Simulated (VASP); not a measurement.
# TaWC (an interface model) in VASP: single point with PBE

Aim: the single point of TaWC (an interface model) with PBE.

All numbers are computed with VASP 6.6.1; they aren't measurements. Logs are shortened: lines on timing, memory, paths and dates and some standing lists are left out, and cuts for length are marked.

## (1) Starting point

The cell holds a interface, 12 atoms: a = 3.165 Å, b = 3.165 Å, c = 25.858 Å, α = 90.00°, β = 90.00°, γ = 90.00°.

The cell was built by a generator and needn't be a form met in nature.

## (2) Single point, PBE

Contents of INCAR:

```
PREC = Accurate
ENCUT = 520
EDIFF = 1E-7
ISMEAR = 1
SIGMA = 0.1
LREAL = F
LASPH = T
NELM = 100
ALGO = Fast
ISIF = 2
LWAVE = F
LCHARG = T
LDIPOL = T
IDIPOL = 3
DIPOL = 0.5 0.5 0.459
GGA = PE
LELF = T
LVHAR = T
LVACPOTAV = T
NBANDS = 70
```

Contents of KPOINTS:

```
regular mesh
0
Gamma
  16 16 1
```

Contents of POSCAR:

```
TaWC
1.0
    3.1646185137      0.0000000000      0.0000000000
    0.0000000000      3.1646185137      0.0000000000
    0.0000000000      0.0000000000     25.8578461265
Ta C W
4 4 4
Direct
    0.0000000000      0.0000000000      0.2320378879
    0.5000000000      0.5000000000      0.3164455232
    0.0000000000      0.0000000000      0.4028829533
    0.5000000000      0.5000000000      0.4909162286
    0.5000000000      0.5000000000      0.2320378879
    0.0000000000      0.0000000000      0.3145144978
    0.5000000000      0.5000000000      0.4034780054
    0.0000000000      0.0000000000      0.4861306941
    0.0000000000      0.0000000000      0.5680735063
    0.5000000000      0.5000000000      0.6252581972
    1.0000000000      0.0000000000      0.6905498935
    0.5000000000      0.5000000000      0.7445447954
```

Potentials or basis: VASP PAW PBE potentials, release 64 (Ta_pv, C, W_sv).

Command:

```sh
$ cat potpaw_PBE.64/Ta_pv/POTCAR potpaw_PBE.64/C/POTCAR potpaw_PBE.64/W_sv/POTCAR > POTCAR
$ mpirun -np 1 vasp_std > vasp.out
```

OUTCAR:

```text
PREC = Accurate
   ENCUT = 520
   EDIFF = 1E-7
   ISMEAR = 1
   LREAL = F
   LASPH = T
   NELM = 100
   ISIF = 2
   GGA = PE

 ion  position               nearest neighbor table
   1  0.000  0.000  0.232-   6 2.13   5 2.24   5 2.24   5 2.24   5 2.24   2 3.13   2 3.13   2 3.13
                             2 3.13
   2  0.500  0.500  0.316-   5 2.18   6 2.24   6 2.24   6 2.24   6 2.24   7 2.25   1 3.13   1 3.13
                             1 3.13   1 3.13   3 3.16   3 3.16   3 3.16   3 3.16
   3  0.000  0.000  0.403-   8 2.15   7 2.24   7 2.24   7 2.24   7 2.24   6 2.29   2 3.16   2 3.16
                             2 3.16   2 3.16   4 3.19   4 3.19   4 3.19   4 3.19
   4  0.500  0.500  0.491-   8 2.24   8 2.24   8 2.24   8 2.24   7 2.26   9 3.00   9 3.00   9 3.00
                             9 3.00   3 3.19   3 3.19   3 3.19   3 3.19  10 3.47
   5  0.500  0.500  0.232-   2 2.18   1 2.24   1 2.24   1 2.24   1 2.24
   6  0.000  0.000  0.315-   1 2.13   2 2.24   2 2.24   2 2.24   2 2.24   3 2.29
   7  0.500  0.500  0.403-   3 2.24   3 2.24   3 2.24   3 2.24   2 2.25   4 2.26
   8  0.000  0.000  0.486-   9 2.12   3 2.15   4 2.24   4 2.24   4 2.24   4 2.24
   9  0.000  0.000  0.568-   8 2.12  10 2.68  10 2.68  10 2.68  10 2.68   4 3.00   4 3.00   4 3.00
                             4 3.00  11 3.17
  10  0.500  0.500  0.625-   9 2.68   9 2.68   9 2.68   9 2.68  11 2.80  11 2.80  11 2.80  11 2.80
                            12 3.08   4 3.47
  11  0.000  0.000  0.691-  12 2.64  12 2.64  12 2.64  12 2.64  10 2.80  10 2.80  10 2.80  10 2.80
                             9 3.17
  12  0.500  0.500  0.745-  11 2.64  11 2.64  11 2.64  11 2.64  10 3.08

  LATTYP: Found a simple tetragonal cell.
 ALAT       =     3.1646185137
 C/A-ratio  =     8.1709204489

  Lattice vectors:

 A1 = (   3.1646185137,   0.0000000000,   0.0000000000)
 A2 = (   0.0000000000,   3.1646185137,   0.0000000000)
 A3 = (   0.0000000000,   0.0000000000,  25.8578461265)

Analysis of symmetry for initial positions (statically):
=====================================================================
 Subroutine PRICEL returns:
 Original cell was already a primitive cell.

 Routine SETGRP: Setting up the symmetry group for a
 simple tetragonal supercell.

 Subroutine GETGRP returns: Found  8 space group operations
 (whereof  8 operations were pure point group operations)
 out of a pool of 16 trial point group operations.

The static configuration has the point symmetry C_4v.

Analysis of symmetry for dynamics (positions and initial velocities):
=====================================================================
 Subroutine PRICEL returns:
 Original cell was already a primitive cell.

 Routine SETGRP: Setting up the symmetry group for a
 simple tetragonal supercell.

 Subroutine GETGRP returns: Found  8 space group operations
 (whereof  8 operations were pure point group operations)
 out of a pool of 16 trial point group operations.

The dynamic configuration has the point symmetry C_4v.

 Subroutine INISYM returns: Found  8 space group operations
 (whereof  8 operations are pure point group operations),
 and found     1 'primitive' translations

----------------------------------------------------------------------------------------

                                     Primitive cell

  volume of cell :     258.9614

  direct lattice vectors                    reciprocal lattice vectors
     3.164618514  0.000000000  0.000000000     0.315993854  0.000000000  0.000000000
     0.000000000  3.164618514  0.000000000     0.000000000  0.315993854  0.000000000
     0.000000000  0.000000000 25.857846127     0.000000000  0.000000000  0.038672981

  length of vectors
     3.164618514  3.164618514 25.857846127     0.315993854  0.315993854  0.038672981

  position of ions in fractional coordinates (direct lattice)
     0.000000000  0.000000000  0.232037888
     0.500000000  0.500000000  0.316445523
     0.000000000  0.000000000  0.402882953
     0.500000000  0.500000000  0.490916229
     0.500000000  0.500000000  0.232037888
     0.000000000  0.000000000  0.314514498
     0.500000000  0.500000000  0.403478005
     0.000000000  0.000000000  0.486130694
     0.000000000  0.000000000  0.568073506
     0.500000000  0.500000000  0.625258197
     0.000000000  0.000000000  0.690549893
     0.500000000  0.500000000  0.744544795

  ion indices of the primitive-cell ions
   primitive index   ion index
                 1           1
                 2           2
                 3           3
                 4           4
                 5           5
                 6           6
                 7           7
                 8           8
                 9           9
                10          10
                11          11
                12          12

----------------------------------------------------------------------------------------

 KPOINTS: regular mesh

Automatic generation of k-mesh.
 Grid dimensions read from file:
 generate k-points for:   16   16    1

 Generating k-lattice:

  Cartesian coordinates                     Fractional coordinates (reciprocal lattice)
     0.019749616  0.000000000  0.000000000     0.062500000  0.000000000  0.000000000
     0.000000000  0.019749616  0.000000000     0.000000000  0.062500000  0.000000000
     0.000000000  0.000000000  0.038672981     0.000000000  0.000000000  1.000000000

  Length of vectors
     0.019749616  0.019749616  0.038672981

  Shift w.r.t. Gamma in fractional coordinates (k-lattice)
     0.000000000  0.000000000  0.000000000

 Subroutine IBZKPT returns following result:
 ===========================================

 Found     45 irreducible k-points:

 Following reciprocal coordinates:
            Coordinates               Weight
  0.000000  0.000000  0.000000      1.000000
  0.062500  0.000000  0.000000      4.000000
  0.125000  0.000000  0.000000      4.000000
  0.187500  0.000000  0.000000      4.000000
  0.250000  0.000000  0.000000      4.000000
  0.312500  0.000000  0.000000      4.000000
[... 16 lines left out ...]
  0.437500  0.125000  0.000000      8.000000
  0.500000  0.125000  0.000000      4.000000
 [... further k-points ...]
   k-points           NKPTS =     45   k-points in BZ     NKDIM =     45   number of bands    NBANDS=     70
   number of dos      NEDOS =    301   number of ions     NIONS =     12
   total plane-waves  NPLWV = 110592
   dimension x,y,z NGX =    24 NGY =   24 NGZ =  192
   dimension x,y,z NGXF=    48 NGYF=   48 NGZF=  384
   ions per type =               4   4   4
   NGX,Y,Z   is equivalent  to a cutoff of  12.61, 12.61, 12.34 a.u.
   NGXF,Y,Z  is equivalent  to a cutoff of  25.22, 25.22, 24.69 a.u.
 SYSTEM =  unknown system
   PREC   = accura    normal or accurate (medium, high low for compatibility)
   ISTART =      0    job   : 0-new  1-cont  2-samecut
   ICHARG =      2    charge: 1-file 2-atom 10-const
   ISPIN  =      1    spin polarized calculation?
   LNONCOLLINEAR =      F non collinear calculations
   LSORBIT =      F    spin-orbit coupling
   LASPH  =      T    aspherical Exc in radial PAW
   ENCUT  =  520.0 eV  38.22 Ry    6.18 a.u.   5.88  5.88 48.08*2*pi/ulx,y,z
   NELM   =    100;   NELMIN=  2; NELMDL= -5     # of ELM steps
   EDIFF  = 0.1E-06   stopping-criterion for ELM
   LREAL  =      F    real-space projection
   EDIFFG = 0.1E-05   stopping-criterion for IOM
   NSW    =      0    number of steps for IOM
   IBRION =     -1    ionic relax: 0-MD 1-quasi-New 2-CG
   NFREE  =      0    steps in history (QN), initial steepest desc. (CG)
   ISIF   =      2    stress and relaxation
   ISYM   =      2    0-nonsym 1-usesym 2-fastsym
   POTIM  = 0.5000    time-step for ionic-motion
   TEBEG  =    0.0;   TEEND  =   0.0 temperature during run
   PSTRESS=    0.0 pullay stress
   NELECT =     116.0000    total number of electrons
   NUPDOWN=      -1.0000    fix difference up-down
   EMIN   =  10.00;   EMAX   =-10.00  energy-range for DOS
   EFERMI =   0.00;   METHOD = LEGACY
   ISMEAR =     1;   SIGMA  =   0.10  broadening in eV -4-tet -1-fermi 0-gaus
   EFERMI_NEDOS =   21; number of points for ismear=-14 and -15
   IALGO  =     68    algorithm
   IMIX   =      4    mixing-type and parameters
     AMIX     =   0.40;   BMIX     =  1.00
     AMIX_MAG =   1.60;   BMIX_MAG =  1.00
  volume/ion in A,a.u.               =      21.58       145.63
  Fermi-wavevector in a.u.,A,eV,Ry     =   1.252610  2.367089 21.347967  1.569031
  Thomas-Fermi vector in A             =   2.386502
   LORBIT       =      0    0 simple, 1 ext, 2 COOP (PROOUT), +10 PAW based schemes
   GGA     = PE    functional components
   LHFCALC =     F    Hartree Fock is set to
   AEXX    =    0.0000 exact exchange contribution
   IVDW    =     0    specifies the selected vdW correction
   LEPSILON=     F    determine dielectric tensor
   LRPA    =     F    only Hartree local field effects (RPA)
 non-spin polarized calculation
 RMM-DIIS sequential band-by-band and
 Methfessel and Paxton  Order N= 1 SIGMA  =   0.10
  energy-cutoff  :      520.00
  volume of cell :      258.96
 maximum number of plane-waves:      7056
 NGX is ok and might be reduce to    24
   NGX = 11   NGY = 11   NGZ = 97

 dipolmoment           0.000000      0.000000     -0.028415 electrons x Angstroem

 number of electron     115.9999987 magnetization

 dipolmoment           0.000000      0.000000      0.045959 electrons x Angstroem

 Free energy of the ion-electron system (eV)
  ---------------------------------------------------
  ext. energy  EPLUGINS =         0.00000000
  ---------------------------------------------------
  free energy    TOTEN  =      -136.95831726 eV

  energy without entropy =     -136.95843936  energy(sigma->0) =     -136.95835796

 E-fermi :   4.0881     XC(G=0):  -8.6963

 val. band max:        4.0837631663   @ k =   0.0625   0.0000   0.0000
 cond. band min:       4.0933677468   @ k =   0.3125   0.2500   0.0000
 fundamental gap:      0.0096045805
 Fermi energy:         4.0880627874

 k-point     1 :       0.0000    0.0000    0.0000
  band No.  band energies     occupation
      1     -69.7498      2.00000
      2     -69.6591      2.00000
      3     -69.4844      2.00000
      4     -69.4292      2.00000
      5     -34.2240      2.00000
      6     -34.1543      2.00000
[... 62 lines left out ...]
     69       5.5640     -0.00000
     70       5.8797     -0.00000

 k-point     2 :       0.0625    0.0000    0.0000
  band No.  band energies     occupation
      1     -69.7481      2.00000
      2     -69.6575      2.00000
      3     -69.4859      2.00000
      4     -69.4297      2.00000
      5     -34.2358      2.00000
      6     -34.1896      2.00000
[... 62 lines left out ...]
     69       5.8670     -0.00000
     70       6.0390     -0.00000

 k-point     3 :       0.1250    0.0000    0.0000
  band No.  band energies     occupation
      1     -69.7431      2.00000
      2     -69.6530      2.00000
      3     -69.4902      2.00000
      4     -69.4311      2.00000
      5     -34.2808      2.00000
      6     -34.2288      2.00000
[... 1522 lines left out ...]
     69       7.0125      0.00000
     70       7.4011      0.00000

 k-point    24 :       0.5000    0.1250    0.0000
  band No.  band energies     occupation
      1     -69.7003      2.00000
      2     -69.5867      2.00000
      3     -69.5552      2.00000
      4     -69.4408      2.00000
      5     -34.5118      2.00000
      6     -34.4403      2.00000
[... 62 lines left out ...]
     69       7.4429      0.00000
     70       7.5605      0.00000

 [... further k-points ...]

------------------------ aborting loop because EDIFF is reached ----------------------------------------

  FORCE on cell =-STRESS in cart. coord.  units (eV):
  Direction    XX          YY          ZZ          XY          YZ          ZX
  --------------------------------------------------------------------------------------
  -------------------------------------------------------------------------------------
  Total       -1.9730210     -1.9730210      0.6206833      0.0000000     -0.0000000      0.0000000
  in kB      -12.2069514    -12.2069514      3.8401269      0.0000000     -0.0000000      0.0000000
  external PRESSURE =      -6.8579253 kB  Pullay stress =       0.0000000 kB

 VOLUME and BASIS-vectors are now :
 -----------------------------------------------------------------------------
  energy-cutoff  :      520.00
  volume of cell :      258.96
      direct lattice vectors                 reciprocal lattice vectors
     3.164618514  0.000000000  0.000000000     0.315993854  0.000000000  0.000000000
     0.000000000  3.164618514  0.000000000     0.000000000  0.315993854  0.000000000
     0.000000000  0.000000000 25.857846127     0.000000000  0.000000000  0.038672981

 POSITION                                       TOTAL-FORCE (eV/Angst)
 -----------------------------------------------------------------------------------
      0.00000      0.00000      6.00000         0.000000      0.000000      1.720531
      1.58231      1.58231      8.18260         0.000000     -0.000000     -0.006683
      0.00000      0.00000     10.41769        -0.000000     -0.000000     -0.019795
      1.58231      1.58231     12.69404         0.000000      0.000000      0.019925
      1.58231      1.58231      6.00000         0.000000      0.000000     -1.744031
      0.00000      0.00000      8.13267         0.000000     -0.000000      0.005043
      1.58231      1.58231     10.43307         0.000000      0.000000     -0.015662
      0.00000      0.00000     12.57029         0.000000     -0.000000      0.011926
      0.00000      0.00000     14.68916         0.000000     -0.000000     -0.099711
      1.58231      1.58231     16.16783         0.000000     -0.000000      0.093914
      0.00000      0.00000     17.85613         0.000000     -0.000000     -0.078568
      1.58231      1.58231     19.25232         0.000000     -0.000000      0.113112
 -----------------------------------------------------------------------------------
    total drift:                                0.000000     -0.000000     -0.000586

  FREE ENERGIE OF THE ION-ELECTRON SYSTEM (eV)
  ---------------------------------------------------
  free  energy   TOTEN  =      -136.9583172598 eV

  energy  without entropy=     -136.9584393610  energy(sigma->0) =     -136.95835796

 vacuum level on the upper side and lower side of the slab         8.147         7.332
```

It took 29 min on 1 thread of Intel Xeon 6975P-C (Granite Rapids), shared host; peak memory 0.76 GiB.

What came out:

```
Free energy                     : -136.9583 eV
Largest force                   : 1.744 eV/Å
Band gap on the k mesh          : none (metal or under the smearing width)
Work function of the upper face : 4.06 eV
Work function of the lower face : 3.24 eV
```

Forces in eV/Å, atoms in the order of the input:
```
Ta   0.000  0.000  1.721
Ta   0.000  0.000 -0.007
Ta   0.000  0.000 -0.020
Ta   0.000  0.000  0.020
C    0.000  0.000 -1.744
C    0.000  0.000  0.005
C    0.000  0.000 -0.016
C    0.000  0.000  0.012
W    0.000  0.000 -0.100
W    0.000  0.000  0.094
W    0.000  0.000 -0.079
W    0.000  0.000  0.113
```

Levels at points of the mesh, in eV from the Fermi level:
| k point | band 55 | band 56 | band 57 | band 58 | band 59 | band 60 | band 61 | band 62 |
| --- | --- | --- | --- | --- | --- | --- | --- | --- |
| (0.00, 0.00, 0.00) | -0.68 | -0.68 | -0.63 | -0.26 | -0.20 | -0.16 | -0.16 | 0.28 |
| (0.50, 0.00, 0.00) | -0.82 | -0.16 | 0.67 | 0.92 | 0.96 | 1.50 | 1.67 | 1.67 |
| (0.50, 0.50, 0.00) | -0.80 | -0.80 | -0.28 | -0.28 | 1.54 | 1.54 | 2.03 | 2.13 |

Spin-orbit coupling is left out, which matters for the levels of Ta, W.
